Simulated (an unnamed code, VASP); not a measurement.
**Cross-check of HC8 (C(111) slab, H on the bottom face) between VASP and the unnamed code**

One calculation is typed for both programs; each brings its own data sets. How far apart do they land? The cell is taken from a series of runs on this material, whose earlier steps may have relaxed, scaled, displaced or heated it; both programs get it as it stands.

Method: plane waves, with VASP 6.6.1 beside it; PBE with D3(BJ), in the unnamed code.

## 1. Starting point

The cell holds 144 atoms: 128 C and 16 H. Cell: a = 10.089 Å, b = 10.089 Å, c = 17.783 Å, α = 90.0°, β = 90.0°, γ = 120.0°. It derives from C (diamond-structure). As first built, before any earlier steps moved the atoms or strained the cell (in the runner's words): diamond-structure C (a = 3.567 A), (111) slab of 8 atomic planes, 4 x 4 surface cells, H on the broken bonds of the bottom face; displaced by a Gaussian of 0.02 A. Vacuum lies along c.

## 2. The unnamed code: single point, PBE with D3(BJ)

The unnamed code runs on its default PAW (the set named soft_2) files.

A single point takes one fixed geometry, so differences don't come from the geometry; what else differs is listed under the comparison.

input.yaml reads:

```yaml
crystal:
  lattice:
    - [10.089, 0.0, 0.0]
    - [-5.0445, 8.73733, 0.0]
    - [0.0, 0.0, 17.78308]
  atoms:
    - { symbol: C, position: [0.33637, 0.91712, 0.37156] }
    - { symbol: C, position: [0.25108, 0.00238, 0.33999] }
    - { symbol: C, position: [0.1632, 0.83218, 0.48876] }
    - { symbol: C, position: [0.3326, 0.91378, 0.45844] }
    - { symbol: C, position: [0.25485, 0.00569, 0.60303] }
    - { symbol: C, position: [0.16814, 0.831, 0.57224] }
    - { symbol: C, position: [0.33152, 0.91537, 0.72073] }
    - { symbol: C, position: [0.25454, 0.00746, 0.69102] }
    - { symbol: C, position: [0.33537, 0.66856, 0.37203] }
    - { symbol: C, position: [0.2519, 0.7514, 0.34352] }
    - { symbol: C, position: [0.1656, 0.58272, 0.48676] }
    - { symbol: C, position: [0.32863, 0.66616, 0.45582] }
    - { symbol: C, position: [0.25428, 0.75313, 0.60027] }
    - { symbol: C, position: [0.16913, 0.58475, 0.57537] }
    - { symbol: C, position: [0.33239, 0.66546, 0.71869] }
    - { symbol: C, position: [0.24899, 0.75143, 0.68894] }
    - { symbol: C, position: [0.58218, 0.91184, 0.37274] }
    - { symbol: C, position: [0.50301, 0.00234, 0.34212] }
    - { symbol: C, position: [0.4161, 0.83264, 0.489] }
    - { symbol: C, position: [0.58299, 0.91862, 0.45768] }
    - { symbol: C, position: [0.50018, 0.99991, 0.6027] }
    - { symbol: C, position: [0.41896, 0.83166, 0.57284] }
    - { symbol: C, position: [0.58768, 0.91902, 0.71946] }
    - { symbol: C, position: [0.50346, 0.9995, 0.68953] }
    - { symbol: C, position: [0.33196, 0.41148, 0.37064] }
    - { symbol: C, position: [0.24891, 0.50044, 0.34159] }
    - { symbol: C, position: [0.16743, 0.33226, 0.48808] }
    - { symbol: C, position: [0.33259, 0.41617, 0.45904] }
    - { symbol: C, position: [0.24892, 0.49831, 0.6007] }
    - { symbol: C, position: [0.16682, 0.33361, 0.57453] }
[... 108 atom lines left out ...]
    - { symbol: H, position: [0.49705, 0.24893, 0.28182] }
    - { symbol: H, position: [0.74849, 0.50062, 0.28181] }
    - { symbol: H, position: [0.00305, 0.74874, 0.27994] }
    - { symbol: H, position: [0.74972, 0.25043, 0.28404] }
    - { symbol: H, position: [0.0004, 0.49887, 0.28143] }
    - { symbol: H, position: [0.00263, 0.25108, 0.28181] }
kpoints:
  mp_grid: { grid: [2, 2, 1] }
hamiltonian:
  xc: pbe
  dispersion: d3bj
scf:
  occupations: { method: fermi_dirac, width: 0.05 }
output:
  forces: true
  populations: intrinsic
  dos:
    method: { smearing: { sigma: 0.08 } }
    de: 0.1
    projected:
      site_lists:
        C: [C]
        H: [H]
        hydrogen: [128, 129, 130, 131, 132, 133, 134, 135, 136, 137, 138, 139, 140, 141, 142, 143]
  eigenvalues: true
  write_density: true
  write_potential: true
  volumetric_format: npy
```

Run with:

```console
> dft run input.yaml --threads 8 --pin off --max-ram 15872MiB --backend cpu --events-out ev --progress --plain --runs-dir out
```

Numbers of over 12 decimals in the logs are rounded to 6 here.

The program printed:

```text
Engine: dft, aarch64-unknown-linux-gnu
Pseudopotentials: kind: paw
Pseudopotential: C, paw, valence charge 4, recommended cutoff 420 eV (normal), C.paw
Pseudopotential: H, paw, valence charge 1, recommended cutoff 420 eV (normal), H.paw
Functional definition: PBE
  parameter kappa = 0.804
  parameter beta = 0.066725
  exchange = pbe_x(kappa = kappa, mu = beta*pi^2/3)
  correlation = pbe_c(beta = beta)
Crystal: 144 atoms, lattice volume = 1567.595 Å³
Basis set: ecut = 420 eV, 30671 PW (Γ), exchange–correlation on 144×144×240 points (8 copies of the dense FFT grid, shifted against one another)
Bands: 408, of which v1, the nominal top of the filled ones, is band 264 counted from 1 (263 counted from 0)
Symmetry: 1 space group operations
Space group: P1 (ITA 1), of the structure as read, at distance tolerance 1.2e-4 Å
k-points: 4
Non-local potential: C, projectors of the file, l = 0: 2, l = 1: 2, l = 2: 1
Non-local potential: H, projectors of the file, l = 0: 2, l = 1: 1
PAW form: soft (Blöchl's): semilocal exchange-correlation on the pseudo side does not see the compensation charge
PAW one-centre angular grid: C, 110 points (default); XC on 64 Gauss nodes
PAW one-centre angular grid: H, 110 points (default); XC on 64 Gauss nodes
Initial density: superposition of atomic densities (neutral atoms: chi_scale 0, normalization atom), corrected by the library's trained network
Initial wavefunctions: pseudopotential atomic-orbital guess
Functional: x = pbe(κ = 0.804, μ = 0.219515), c = pbe(β = 0.066725)
SCF iter   1: F=—  HF=-32343.002342 eV  |F-HF|=—  |Δ(HF+E_count)|=         —  Δρ=1.84e-2  dr2=2.72e1  ethr=1.77e-3  ⟨swp⟩=7.5  Hψ=8716  notcnv=0  defer=463
preconditioner: auto → LDOS  [metal: Δε(μ)=0.040 eV  Ē_g=15.950 eV  σ=0.050 eV  W_gap=0.20  n_scr=324 (ndim 8)  ℏωp=21.6 eV  f_vac=0.425  D(μ)=51.25/eV (n_scr^D=372)  β→1.0]
SCF iter   2: F=—  HF=-32341.490875 eV  |F-HF|=—  |Δ(HF+E_count)|=    1.51e0  Δρ=1.07e-2  dr2=6.80e0  ethr=1.77e-3  ⟨swp⟩=3.0  Hψ=2278  notcnv=0  defer=525
SCF iter   3: F=—  HF=-32341.367622 eV  |F-HF|=—  |Δ(HF+E_count)|=   1.23e-1  Δρ=8.82e-3  dr2=3.90e0  ethr=1.29e-3  ⟨swp⟩=3.0  Hψ=2494  notcnv=0  defer=519
SCF iter   4: F=—  HF=-32340.849141 eV  |F-HF|=—  |Δ(HF+E_count)|=   5.18e-1  Δρ=6.19e-3  dr2=2.14e0  ethr=7.39e-4  ⟨swp⟩=3.5  Hψ=2309  notcnv=0  defer=519
SCF iter   5: F=—  HF=-32340.689943 eV  |F-HF|=—  |Δ(HF+E_count)|=   1.59e-1  Δρ=4.07e-3  dr2=9.33e-1  ethr=4.06e-4  ⟨swp⟩=2.0  Hψ=1338  notcnv=0  defer=520
SCF iter   6: F=—  HF=-32340.638487 eV  |F-HF|=—  |Δ(HF+E_count)|=   5.15e-2  Δρ=2.14e-3  dr2=2.47e-1  ethr=1.77e-4  ⟨swp⟩=2.5  Hψ=1725  notcnv=0  defer=521
SCF iter   7: F=—  HF=-32340.626658 eV  |F-HF|=—  |Δ(HF+E_count)|=   1.18e-2  Δρ=1.35e-3  dr2=9.21e-2  ethr=4.68e-5  ⟨swp⟩=2.0  Hψ=2096  notcnv=0  defer=521
SCF iter   8: F=—  HF=-32340.619638 eV  |F-HF|=—  |Δ(HF+E_count)|=   7.02e-3  Δρ=9.47e-4  dr2=4.99e-2  ethr=1.74e-5  ⟨swp⟩=2.0  Hψ=2021  notcnv=0  defer=521
SCF iter   9: F=—  HF=-32340.615198 eV  |F-HF|=—  |Δ(HF+E_count)|=   4.44e-3  Δρ=7.09e-4  dr2=1.49e-2  ethr=9.45e-6  ⟨swp⟩=2.0  Hψ=1920  notcnv=0  defer=521
SCF iter  10: F=—  HF=-32340.612472 eV  |F-HF|=—  |Δ(HF+E_count)|=   2.73e-3  Δρ=3.58e-4  dr2=2.85e-3  ethr=2.82e-6  ⟨swp⟩=2.0  Hψ=2032  notcnv=0  defer=521
SCF iter  11: F=—  HF=-32340.613231 eV  |F-HF|=—  |Δ(HF+E_count)|=   7.59e-4  Δρ=2.19e-4  dr2=1.10e-3  ethr=5.39e-7  ⟨swp⟩=2.0  Hψ=1918  notcnv=0  defer=521
SCF iter  12: F=—  HF=-32340.613306 eV  |F-HF|=—  |Δ(HF+E_count)|=   7.55e-5  Δρ=1.32e-4  dr2=4.52e-4  ethr=2.08e-7  ⟨swp⟩=2.2  Hψ=1980  notcnv=0  defer=521
SCF iter  13: F=—  HF=-32340.613301 eV  |F-HF|=—  |Δ(HF+E_count)|=   4.74e-6  Δρ=7.91e-5  dr2=1.67e-4  ethr=8.57e-8  ⟨swp⟩=2.0  Hψ=1900  notcnv=0  defer=521
SCF iter  14: F=—  HF=-32340.613337 eV  |F-HF|=—  |Δ(HF+E_count)|=   3.60e-5  Δρ=4.63e-5  dr2=6.15e-5  ethr=3.17e-8  ⟨swp⟩=2.0  Hψ=1937  notcnv=0  defer=521
SCF iter  15: F=—  HF=-32340.612493 eV  |F-HF|=—  |Δ(HF+E_count)|=   8.45e-4  Δρ=2.50e-5  dr2=2.06e-5  ethr=1.16e-8  ⟨swp⟩=3.0  Hψ=2614  notcnv=0  defer=525
SCF iter  16: F=—  HF=-32340.612504 eV  |F-HF|=—  |Δ(HF+E_count)|=   1.16e-5  Δρ=1.61e-5  dr2=8.80e-6  ethr=3.91e-9  ⟨swp⟩=2.8  Hψ=1965  notcnv=0  defer=525
SCF iter  17: F=—  HF=-32340.612508 eV  |F-HF|=—  |Δ(HF+E_count)|=   4.10e-6  Δρ=1.03e-5  dr2=2.96e-6  ethr=1.67e-9  ⟨swp⟩=2.8  Hψ=1939  notcnv=0  defer=525
SCF iter  18: F=—  HF=-32340.612509 eV  |F-HF|=—  |Δ(HF+E_count)|=   4.09e-7  Δρ=6.55e-6  dr2=1.15e-6  ethr=5.60e-10  ⟨swp⟩=2.2  Hψ=1827  notcnv=0  defer=525
SCF iter  19: F=—  HF=-32340.612509 eV  |F-HF|=—  |Δ(HF+E_count)|=   3.53e-7  Δρ=4.33e-6  dr2=5.94e-7  ethr=2.18e-10  ⟨swp⟩=2.0  Hψ=1749  notcnv=0  defer=525
SCF iter  20: F=—  HF=-32340.612509 eV  |F-HF|=—  |Δ(HF+E_count)|=   5.10e-8  Δρ=2.59e-6  dr2=2.72e-7  ethr=1.13e-10  ⟨swp⟩=2.0  Hψ=1667  notcnv=0  defer=525
[...]
k-point 3: bands = [... 260 lower, 4.4099, 4.4299, 4.4420, 4.4828, 4.4919, 4.5097, 4.5356, 4.5487, ... 140 higher]
--- intrinsic populations: 144 sites ---
  site symbol       q [e]
     0      C      3.9814
     1      C      4.1805
     2      C      3.9955
     3      C      4.0036
     4      C      3.9691
     5      C      4.0023
     6      C      4.0363
     7      C      4.0176
     8      C      3.9803
     9      C      4.1515
    10      C      3.9954
    11      C      4.0004
    12      C      3.9834
    13      C      3.9946
    14      C      4.0157
    15      C      4.0200
    16      C      3.9800
    17      C      4.1711
    18      C      3.9962
    19      C      4.0015
    20      C      3.9761
    21      C      3.9960
    22      C      4.0237
    23      C      4.0218
[...]
136      H      0.8372
   137      H      0.8581
   138      H      0.8474
   139      H      0.8435
   140      H      0.8576
   141      H      0.8204
   142      H      0.8393
   143      H      0.8419
  spilling = 0.000000 (of n_electrons = 528.000000)
```

Elapsed: 96 s, on 8 threads of Arm Neoverse V2, shared host; peak memory 11 GiB.

Reading the cycles: dr2 is the Hartree energy of the density residual (eV), the measure of convergence; HF is the Harris–Foulkes estimate of the energy, which meets the free energy F at convergence.

## 3. VASP: single point, PBE with D3(BJ)

The same cell, functional, mesh and smearing now go to VASP, with its own data sets.

Lines of VASP's logs that name or quote its potential files are left out.

INCAR reads:

```
SYSTEM = HC8
PREC = Accurate
ENCUT = 520
EDIFF = 1E-06
NELM = 120
ISMEAR = -1
SIGMA = 0.05
LREAL = Auto
ALGO = Normal
GGA = PE
IVDW = 12
NBANDS = 364
LORBIT = 11
LWAVE = .FALSE.
LCHARG = .FALSE.
ISIF = 2
LASPH = .TRUE.
GGA_COMPAT = .FALSE.
```

POSCAR reads:

```
HC8
1.0
   10.0890000000      0.0000000000      0.0000000000
   -5.0445000000      8.7373300000      0.0000000000
    0.0000000000      0.0000000000     17.7830800000
C H
128 16
Direct
    0.3363700000      0.9171200000      0.3715600000
    0.2510800000      0.0023800000      0.3399900000
    0.1632000000      0.8321800000      0.4887600000
    0.3326000000      0.9137800000      0.4584400000
    0.2548500000      0.0056900000      0.6030300000
    0.1681400000      0.8310000000      0.5722400000
    0.3315200000      0.9153700000      0.7207300000
    0.2545400000      0.0074600000      0.6910200000
    0.3353700000      0.6685600000      0.3720300000
    0.2519000000      0.7514000000      0.3435200000
    0.1656000000      0.5827200000      0.4867600000
    0.3286300000      0.6661600000      0.4558200000
    0.2542800000      0.7531300000      0.6002700000
    0.1691300000      0.5847500000      0.5753700000
    0.3323900000      0.6654600000      0.7186900000
    0.2489900000      0.7514300000      0.6889400000
    0.5821800000      0.9118400000      0.3727400000
    0.5030100000      0.0023400000      0.3421200000
    0.4161000000      0.8326400000      0.4890000000
    0.5829900000      0.9186200000      0.4576800000
    0.5001800000      0.9999100000      0.6027000000
    0.4189600000      0.8316600000      0.5728400000
    0.5876800000      0.9190200000      0.7194600000
    0.5034600000      0.9995000000      0.6895300000
    0.3319600000      0.4114800000      0.3706400000
    0.2489100000      0.5004400000      0.3415900000
    0.1674300000      0.3322600000      0.4880800000
    0.3325900000      0.4161700000      0.4590400000
    0.2489200000      0.4983100000      0.6007000000
    0.1668200000      0.3336100000      0.5745300000
[... 108 atom lines left out ...]
    0.4970500000      0.2489300000      0.2818200000
    0.7484900000      0.5006200000      0.2818100000
    0.0030500000      0.7487400000      0.2799400000
    0.7497200000      0.2504300000      0.2840400000
    0.0004000000      0.4988700000      0.2814300000
    0.0026300000      0.2510800000      0.2818100000
```

KPOINTS reads:

```
Automatic mesh
0
Gamma
2 2 1
0 0 0
```

Potentials, in the order of the species: C and H (PBE family, release 64).

Run with:

```console
> export OMP_NUM_THREADS=3
> mpirun -np 1 vasp_std
```

The program printed:

```text
[banner, memory and clock lines left out]
running    1 mpi-ranks, on    1 nodes
[...]
Offloading initialized ...    1 GPUs detected
[...]
LDA part: xc-table for (Slater+PW92), standard interpolation
 POSCAR, INCAR and KPOINTS ok, starting setup
[...]
entering main loop
       N       E                     dE             d eps       ncg     rms          rms(c)
DAV:   1     0.317132476171E+04    0.31713E+04   -0.25625E+05  2912   0.131E+03
DAV:   2    -0.847800489014E+03   -0.40191E+04   -0.38081E+04  3708   0.307E+02
DAV:   3    -0.121928377424E+04   -0.37148E+03   -0.36528E+03  3640   0.887E+01
DAV:   4    -0.123131483403E+04   -0.12031E+02   -0.11962E+02  4024   0.168E+01
[...]
DAV:  42    -0.118040227249E+04   -0.37569E-05   -0.28048E-07  2336   0.497E-04    0.965E-04
DAV:  43    -0.118040227454E+04   -0.20578E-05   -0.14914E-07  2360   0.346E-04    0.131E-03
DAV:  44    -0.118040227495E+04   -0.40363E-06   -0.69702E-08  2456   0.229E-04
   1 F= -.12014304E+04 E0= -.12010676E+04  d E =-.725568E+00
```

Hardware: 1 × NVIDIA H100 80GB HBM3 (shared with other runs) with 1 MPI rank × 3 threads of AMD EPYC 7R13 (Zen 3), shared host.

Parts of OUTCAR (step 3):

```text
  FREE ENERGIE OF THE ION-ELECTRON SYSTEM (eV)
  ---------------------------------------------------
  free  energy   TOTEN  =     -1201.4303722909 eV

  energy  without entropy=    -1200.7048043177  energy(sigma->0) =    -1201.06758830
```

Dispersion corrections of this kind ignore metallic screening and tend to overbind metals.

## 4. Differences

Known differences besides the potentials themselves: the cutoff is 420 eV in the unnamed code and 520 eV in VASP (PREC = Accurate, projectors in real space). Total energies have different zeros and are not compared.

Forces on 10 of the 144 atoms, those with the largest forces and the largest differences (eV/Å; atoms numbered as in POSCAR):

| atom | unnamed code x, y, z | VASP x, y, z |
| --- | --- | --- |
| C23 | -1.063, -0.680, -4.062 | -1.071, -0.687, -4.023 |
| C24 | -0.936, 0.201, 4.976 | -0.947, 0.200, 4.981 |
| C32 | -0.215, -0.676, 4.898 | -0.219, -0.678, 4.888 |
| C40 | 0.415, 0.147, 5.278 | 0.407, 0.151, 5.286 |
| C48 | 0.679, 1.138, 4.722 | 0.683, 1.153, 4.722 |
| C55 | 0.738, 1.895, -4.307 | 0.741, 1.920, -4.270 |
| C64 | 0.081, -0.549, 4.737 | 0.081, -0.563, 4.738 |
| C80 | -0.036, -0.197, 5.325 | -0.042, -0.199, 5.328 |
| C127 | -0.927, -0.812, -3.970 | -0.937, -0.826, -3.933 |
| C128 | -1.386, -0.204, 5.310 | -1.396, -0.212, 5.314 |

The forces differ by 11 meV/Å r.m.s., which is 0.7 % of the r.m.s. force of 1.526 eV/Å (both taken over all components). Where the cell holds vacuum, a pressure given here is an average over it and none of the material.

## 5. Outcome

```
r.m.s. force difference (single point, PBE with D3(BJ)) : 0.70 % of the r.m.s. force
```

In words: The r.m.s. force difference is 0.70 % of the r.m.s. force (single point, PBE with D3(BJ)), within the 3 % picked in this series as the mark of a large difference. Such differences can come from data sets, numerical settings and the points named under the comparisons, not from the functional's error against experiment.

[Lines on the potential files, build, host, timing and source positions are cut from VASP's logs without a mark.]

[Logs are printed without paths, hosts, clocks, repeated set-up lines and the standing remarks that a program may print on its own settings, such as how far it seeks lower states.]

[Hosts, paths, dates, database ids (printed as entryN), source tags and the programs' standing remarks are cut or masked in the printed files.]

[VASP runs that did not converge can be left out without a line of their own.]
